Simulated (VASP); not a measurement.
# ScAgPt (ScAgPt in the AlB2 type) (P-6m2) in VASP: single point with PBEsol

Aim: the single point of ScAgPt (ScAgPt in the AlB2 type) with PBEsol.

All numbers are computed with VASP 6.6.1; they aren't measurements. Logs are shortened: lines on timing, memory, paths and dates and some standing lists are left out, and cuts for length are marked.

### 1 The cell of the first run

Symmetry: P-6m2, No. 187, hexagonal system. Conventional cell: a = 3.977 Å, b = 3.977 Å, c = 4.176 Å, α = 90.00°, β = 90.00°, γ = 120.00°. Within 4.2 Å of Sc (site symmetry -6m2) lie 6 Ag at 3.10 Å and 6 Pt at 3.10 Å and 8 Sc at 3.98 to 4.18 Å. Within 3.2 Å of Ag (site symmetry -6m2) lie 3 Pt at 2.30 Å and 6 Sc at 3.10 Å. Within 3.2 Å of Pt (site symmetry -6m2) lie 3 Ag at 2.30 Å and 6 Sc at 3.10 Å.

### 2 Single point, PBEsol

File INCAR:

```
ALGO = Normal ; EDIFF = 1E-7
ENCUT = 520 ; GGA = PS
ISIF = 2 ; ISMEAR = 0
LASPH = True ; LCHARG = False
LREAL = False ; LWAVE = False
NBANDS = 23 ; NELM = 100
PREC = Accurate ; SIGMA = 0.1
```

File KPOINTS:

```
k-points
0
Gamma
  6 6 4
```

File POSCAR:

```
ScAgPt
1.0
    3.9769000000      0.0000000000      0.0000000000
   -1.9884500000      3.4440900000      0.0000000000
    0.0000000000      0.0000000000      4.1757400000
Sc Ag Pt
1 1 1
Direct
    0.0000000000      0.0000000000      0.0000000000
    0.3333333300      0.6666666700      0.5000000000
    0.6666666700      0.3333333300      0.5000000000
```

Potentials or basis: VASP PAW PBE potentials, release 64 (Sc_sv, Ag, Pt).

On the command line:

```
> cat potpaw_PBE.64/Sc_sv/POTCAR potpaw_PBE.64/Ag/POTCAR potpaw_PBE.64/Pt/POTCAR > POTCAR
> mpirun -np 1 vasp_std > vasp.out
```

OUTCAR:

```text
EDIFF = 1E-7
   ENCUT = 520
   GGA = PS
   ISIF = 2
   ISMEAR = 0
   LASPH = True
   LREAL = False
   NELM = 100
   PREC = Accurate

 ion  position               nearest neighbor table
   1  0.000  0.000  0.000-   2 3.10   2 3.10   3 3.10   3 3.10   2 3.10   3 3.10   2 3.10   3 3.10
                             3 3.10   3 3.10   2 3.10   2 3.10
   2  0.333  0.667  0.500-   3 2.30   3 2.30   3 2.30   1 3.10   1 3.10   1 3.10   1 3.10   1 3.10
                             1 3.10
   3  0.667  0.333  0.500-   2 2.30   2 2.30   2 2.30   1 3.10   1 3.10   1 3.10   1 3.10   1 3.10
                             1 3.10

  LATTYP: Found a hexagonal cell.
 ALAT       =     3.9769000000
 C/A-ratio  =     1.0499987427

  Lattice vectors:

 A1 = (   3.9769000000,   0.0000000000,   0.0000000000)
 A2 = (  -1.9884500000,   3.4440900000,   0.0000000000)
 A3 = (   0.0000000000,   0.0000000000,   4.1757400000)

Analysis of symmetry for initial positions (statically):
=====================================================================
 Subroutine PRICEL returns:
 Original cell was already a primitive cell.

 Routine SETGRP: Setting up the symmetry group for a
 hexagonal supercell.

 Subroutine GETGRP returns: Found 12 space group operations
 (whereof 12 operations were pure point group operations)
 out of a pool of 24 trial point group operations.

The static configuration has the point symmetry D_3h.

Analysis of symmetry for dynamics (positions and initial velocities):
=====================================================================
 Subroutine PRICEL returns:
 Original cell was already a primitive cell.

 Routine SETGRP: Setting up the symmetry group for a
 hexagonal supercell.

 Subroutine GETGRP returns: Found 12 space group operations
 (whereof 12 operations were pure point group operations)
 out of a pool of 24 trial point group operations.

The dynamic configuration has the point symmetry D_3h.

 Subroutine INISYM returns: Found 12 space group operations
 (whereof 12 operations are pure point group operations),
 and found     1 'primitive' translations

----------------------------------------------------------------------------------------

                                     Primitive cell

  volume of cell :      57.1943

  direct lattice vectors                    reciprocal lattice vectors
     3.976900000  0.000000000  0.000000000     0.251452136  0.145176229  0.000000000
    -1.988450000  3.444090000  0.000000000     0.000000000  0.290352459  0.000000000
     0.000000000  0.000000000  4.175740000     0.000000000  0.000000000  0.239478512

  length of vectors
     3.976900000  3.976894433  4.175740000     0.290352052  0.290352459  0.239478512

  position of ions in fractional coordinates (direct lattice)
     0.000000000  0.000000000  0.000000000
     0.333333330  0.666666670  0.500000000
     0.666666670  0.333333330  0.500000000

  ion indices of the primitive-cell ions
   primitive index   ion index
                 1           1
                 2           2
                 3           3

----------------------------------------------------------------------------------------

 KPOINTS: k-points

Automatic generation of k-mesh.
 Grid dimensions read from file:
 generate k-points for:    6    6    4

 Generating k-lattice:

  Cartesian coordinates                     Fractional coordinates (reciprocal lattice)
     0.041908689  0.024196038  0.000000000     0.166666667  0.000000000  0.000000000
     0.000000000  0.048392076  0.000000000     0.000000000  0.166666667  0.000000000
     0.000000000  0.000000000  0.059869628     0.000000000  0.000000000  0.250000000

  Length of vectors
     0.048392009  0.048392076  0.059869628

  Shift w.r.t. Gamma in fractional coordinates (k-lattice)
     0.000000000  0.000000000  0.000000000

 Subroutine IBZKPT returns following result:
 ===========================================

 Found     21 irreducible k-points:

 Following reciprocal coordinates:
            Coordinates               Weight
  0.000000  0.000000  0.000000      1.000000
  0.166667 -0.000000  0.000000      6.000000
  0.333333  0.000000  0.000000      6.000000
  0.500000  0.000000  0.000000      3.000000
  0.166667  0.166667  0.000000      6.000000
  0.333333  0.166667  0.000000     12.000000
[... 13 lines left out ...]
  0.333333  0.166667  0.500000     12.000000
  0.333333  0.333333  0.500000      2.000000
   k-points           NKPTS =     21   k-points in BZ     NKDIM =     21   number of bands    NBANDS=     23
   number of dos      NEDOS =    301   number of ions     NIONS =      3
   total plane-waves  NPLWV =  28800
   dimension x,y,z NGX =    30 NGY =   30 NGZ =   32
   dimension x,y,z NGXF=    60 NGYF=   60 NGZF=   64
   ions per type =               1   1   1
   NGX,Y,Z   is equivalent  to a cutoff of  12.54, 12.54, 12.74 a.u.
   NGXF,Y,Z  is equivalent  to a cutoff of  25.08, 25.08, 25.48 a.u.
 SYSTEM =  unknown system
   PREC   = accura    normal or accurate (medium, high low for compatibility)
   ISTART =      0    job   : 0-new  1-cont  2-samecut
   ICHARG =      2    charge: 1-file 2-atom 10-const
   ISPIN  =      1    spin polarized calculation?
   LNONCOLLINEAR =      F non collinear calculations
   LSORBIT =      F    spin-orbit coupling
   LASPH  =      T    aspherical Exc in radial PAW
   ENCUT  =  520.0 eV  38.22 Ry    6.18 a.u.   7.39  7.39  7.76*2*pi/ulx,y,z
   NELM   =    100;   NELMIN=  2; NELMDL= -5     # of ELM steps
   EDIFF  = 0.1E-06   stopping-criterion for ELM
   LREAL  =      F    real-space projection
   EDIFFG = 0.1E-05   stopping-criterion for IOM
   NSW    =      0    number of steps for IOM
   IBRION =     -1    ionic relax: 0-MD 1-quasi-New 2-CG
   NFREE  =      0    steps in history (QN), initial steepest desc. (CG)
   ISIF   =      2    stress and relaxation
   ISYM   =      2    0-nonsym 1-usesym 2-fastsym
   POTIM  = 0.5000    time-step for ionic-motion
   TEBEG  =    0.0;   TEEND  =   0.0 temperature during run
   PSTRESS=    0.0 pullay stress
   NELECT =      32.0000    total number of electrons
   NUPDOWN=      -1.0000    fix difference up-down
   EMIN   =  10.00;   EMAX   =-10.00  energy-range for DOS
   EFERMI =   0.00;   METHOD = LEGACY
   ISMEAR =     0;   SIGMA  =   0.10  broadening in eV -4-tet -1-fermi 0-gaus
   EFERMI_NEDOS =   21; number of points for ismear=-14 and -15
   IALGO  =     38    algorithm
   IMIX   =      4    mixing-type and parameters
     AMIX     =   0.40;   BMIX     =  1.00
     AMIX_MAG =   1.60;   BMIX_MAG =  1.00
  volume/ion in A,a.u.               =      19.06       128.66
  Fermi-wavevector in a.u.,A,eV,Ry     =   1.348986  2.549213 24.759364  1.819762
  Thomas-Fermi vector in A             =   2.476610
   LORBIT       =      0    0 simple, 1 ext, 2 COOP (PROOUT), +10 PAW based schemes
   GGA     = PS    functional components
   LHFCALC =     F    Hartree Fock is set to
   AEXX    =    0.0000 exact exchange contribution
   IVDW    =     0    specifies the selected vdW correction
   LEPSILON=     F    determine dielectric tensor
   LRPA    =     F    only Hartree local field effects (RPA)
 non-spin polarized calculation
 Gauss-broadening in eV      SIGMA  =   0.10
  energy-cutoff  :      520.00
  volume of cell :       57.19
 maximum number of plane-waves:      1552
 NGX is ok and might be reduce to    30
   NGX = 15   NGY = 15   NGZ = 15

 number of electron      32.0000000 magnetization

 Free energy of the ion-electron system (eV)
  ---------------------------------------------------
  ext. energy  EPLUGINS =         0.00000000
  ---------------------------------------------------
  free energy    TOTEN  =       -15.95218503 eV

  energy without entropy =      -15.94841359  energy(sigma->0) =      -15.95029931

 E-fermi :   7.3287     XC(G=0): -11.5392

 val. band max:        7.2982165417   @ k =   0.3333   0.3333   0.0000
 cond. band min:       7.3840530903   @ k =   0.3333   0.3333   0.2500
 fundamental gap:      0.0858365486
 Fermi energy:         7.3287019037

 k-point     1 :       0.0000    0.0000    0.0000
  band No.  band energies     occupation
      1     -43.0367      2.00000
      2     -21.7125      2.00000
      3     -21.7125      2.00000
      4     -21.6495      2.00000
      5      -1.0679      2.00000
      6       0.9415      2.00000
[... 15 lines left out ...]
     22      14.6677      0.00000
     23      16.1183      0.00000

 k-point     2 :       0.1667   -0.0000    0.0000
  band No.  band energies     occupation
      1     -43.0359      2.00000
      2     -21.7224      2.00000
      3     -21.7147      2.00000
      4     -21.6489      2.00000
      5      -0.6528      2.00000
      6       0.8690      2.00000
[... 15 lines left out ...]
     22      12.8439      0.00000
     23      13.8284      0.00000

 k-point     3 :       0.3333    0.0000    0.0000
  band No.  band energies     occupation
      1     -43.0345      2.00000
      2     -21.7420      2.00000
      3     -21.7193      2.00000
      4     -21.6479      2.00000
      5      -0.0044      2.00000
      6       0.5450      2.00000
[... 15 lines left out ...]
     22      11.4090      0.00000
     23      13.2641      0.00000

 k-point     4 :       0.5000    0.0000    0.0000
  band No.  band energies     occupation
      1     -43.0338      2.00000
      2     -21.7518      2.00000
      3     -21.7215      2.00000
      4     -21.6474      2.00000
      5      -0.2347      2.00000
      6       0.4581      2.00000
[... 15 lines left out ...]
     22       9.8333      0.00000
     23      15.2351      0.00000

 k-point     5 :       0.1667    0.1667    0.0000
  band No.  band energies     occupation
      1     -43.0349      2.00000
      2     -21.7353      2.00000
      3     -21.7200      2.00000
      4     -21.6482      2.00000
      5      -0.0058      2.00000
      6       0.2206      2.00000
[... 15 lines left out ...]
     22      11.3984      0.00000
     23      12.6329      0.00000

 k-point     6 :       0.3333    0.1667    0.0000
  band No.  band energies     occupation
      1     -43.0338      2.00000
      2     -21.7467      2.00000
      3     -21.7266      2.00000
      4     -21.6474      2.00000
      5      -0.3918      2.00000
      6       0.5042      2.00000
[... 15 lines left out ...]
     22       9.8387      0.00000
     23      14.7080      0.00000

 k-point     7 :       0.3333    0.3333    0.0000
  band No.  band energies     occupation
      1     -43.0335      2.00000
      2     -21.7399      2.00000
      3     -21.7393      2.00000
      4     -21.6471      2.00000
      5      -0.6466      2.00000
      6       0.5570      2.00000
[... 275 lines left out ...]
     22      11.7665      0.00000
     23      12.9044      0.00000

 k-point    18 :       0.5000    0.0000    0.5000
  band No.  band energies     occupation
      1     -43.0333      2.00000
      2     -21.7481      2.00000
      3     -21.7219      2.00000
      4     -21.6621      2.00000
      5      -0.1505      2.00000
      6       0.4443      2.00000
[... 15 lines left out ...]
     22      11.2953      0.00000
     23      11.6983      0.00000

 k-point    19 :       0.1667    0.1667    0.5000
  band No.  band energies     occupation
      1     -43.0342      2.00000
      2     -21.7329      2.00000
      3     -21.7198      2.00000
      4     -21.6651      2.00000
      5       0.0064      2.00000
      6       0.4884      2.00000
[... 15 lines left out ...]
     22      12.3745      0.00000
     23      13.4910      0.00000

 k-point    20 :       0.3333    0.1667    0.5000
  band No.  band energies     occupation
      1     -43.0333      2.00000
      2     -21.7436      2.00000
      3     -21.7263      2.00000
      4     -21.6622      2.00000
      5      -0.3103      2.00000
      6       0.5477      2.00000
[... 15 lines left out ...]
     22      11.3476      0.00000
     23      12.1510      0.00000

 k-point    21 :       0.3333    0.3333    0.5000
  band No.  band energies     occupation
      1     -43.0330      2.00000
      2     -21.7383      2.00000
      3     -21.7375      2.00000
      4     -21.6612      2.00000
      5      -0.5331      2.00000
      6       0.5887      2.00000
[... 15 lines left out ...]
     22      11.0670      0.00000
     23      11.5274      0.00000

------------------------ aborting loop because EDIFF is reached ----------------------------------------

  FORCE on cell =-STRESS in cart. coord.  units (eV):
  Direction    XX          YY          ZZ          XY          YZ          ZX
  --------------------------------------------------------------------------------------
  -------------------------------------------------------------------------------------
  Total       13.5439350     13.5438844     -4.6962500      0.0000000     -0.0000000      0.0000000
  in kB      379.4048086    379.4033923   -131.5555507      0.0000000     -0.0000000      0.0000000
  external PRESSURE =     209.0842167 kB  Pullay stress =       0.0000000 kB

 VOLUME and BASIS-vectors are now :
 -----------------------------------------------------------------------------
  energy-cutoff  :      520.00
  volume of cell :       57.19
      direct lattice vectors                 reciprocal lattice vectors
     3.976900000  0.000000000  0.000000000     0.251452136  0.145176229  0.000000000
    -1.988450000  3.444090000  0.000000000     0.000000000  0.290352459  0.000000000
     0.000000000  0.000000000  4.175740000     0.000000000  0.000000000  0.239478512

 POSITION                                       TOTAL-FORCE (eV/Angst)
 -----------------------------------------------------------------------------------
      0.00000      0.00000      0.00000        -0.000000      0.000000      0.000000
     -0.00000      2.29606      2.08787        -0.000000      0.000000      0.000000
      1.98845      1.14803      2.08787         0.000000     -0.000000      0.000000
 -----------------------------------------------------------------------------------
    total drift:                                0.000000     -0.000066      0.000000

  FREE ENERGIE OF THE ION-ELECTRON SYSTEM (eV)
  ---------------------------------------------------
  free  energy   TOTEN  =       -15.9521850331 eV

  energy  without entropy=      -15.9484135922  energy(sigma->0) =      -15.95029931
```

Wall time 44 s (1 thread of AMD EPYC 7R13 (Zen 3), shared host); peak memory 0.16 GiB.

What came out:

```
Free energy            : -15.9522 eV
Pressure               : 20.9 GPa
Band gap on the k mesh : zero (bands 16 and 17 overlap by 0.93 eV)
```

Levels at points of the mesh, in eV from the Fermi level:
| k point | band 12 | band 13 | band 14 | band 15 | band 16 | band 17 | band 18 | band 19 | band 20 | band 21 |
| --- | --- | --- | --- | --- | --- | --- | --- | --- | --- | --- |
| (0.00, 0.00, 0.00) | -4.08 | -2.75 | -2.66 | -2.66 | 0.54 | 0.54 | 0.76 | 1.63 | 2.00 | 2.00 |
| (0.50, 0.00, 0.00) | -3.45 | -3.44 | -1.98 | -1.67 | -0.18 | 0.84 | 1.26 | 1.92 | 2.00 | 2.31 |
| (0.00, 0.00, 0.50) | -4.22 | -3.81 | -2.57 | -2.57 | -1.97 | 1.50 | 1.50 | 1.53 | 1.85 | 1.85 |
| (0.50, 0.00, 0.50) | -2.65 | -2.08 | -1.93 | -1.60 | -0.45 | -0.39 | 0.12 | 0.55 | 1.94 | 2.03 |

Caveat: the k points lie up to 0.38 Å⁻¹ apart, too coarse for converged energies and pressures of a metal; the PAW data sets were made with another functional, which shifts forces and pressure a little; spin-orbit coupling is left out, which moves the levels of the heavy elements.

The gap in the log of VASP goes by the Fermi energy; the results here count the filled bands.